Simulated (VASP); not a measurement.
These are r2SCAN meta-GGA, VASP's PBE PAW potentials (set 64) (plane waves; VASP) values and carry that method's errors.

VASP input:

INCAR:
```
SYSTEM=Hg
PREC=Accurate; ENCUT=400; LREAL=F
LASPH=T
EDIFF=1E-8; NELM=100; ALGO=Normal
LMAXMIX=6; LMIXTAU=T
ISMEAR=1; SIGMA=0.1
METAGGA=R2SCAN
IBRION=1; NSW=30; ISIF=2
EDIFFG=-0.001
LWAVE=F; LCHARG=F
```

**KPOINTS**
```
K-points
0
Gamma
  11 11 11
```

### POSCAR
```
Hg
1
    2.4482420366    -1.8706310629    -0.0839156563
    2.4482420366     1.8706310629    -0.0839156563
    1.1202438885    -0.0000000000     2.8714532665
Hg
1
Direct
  0.0000000000   0.0000000000   0.0000000000
```

POTCAR, in this order: Hg (PBE.64 set). Program: vasp_std.

Task: What will the output report for the number of irreducible k-points (NKPTS), largest plane-wave count, number of space-group operations, FFT grid (NGX, NGY, NGZ)?

Result: 
The number of irreducible k-points (NKPTS) is 146 and the largest plane-wave count is 496. The number of space-group operations is 12 and the FFT grid (NGX, NGY, NGZ) comes out as 20 × 20 × 20.

The compound is Hg in the a10 structure. It was relaxed first, which changed the volume by +16 %. The start is the result of an earlier pass.
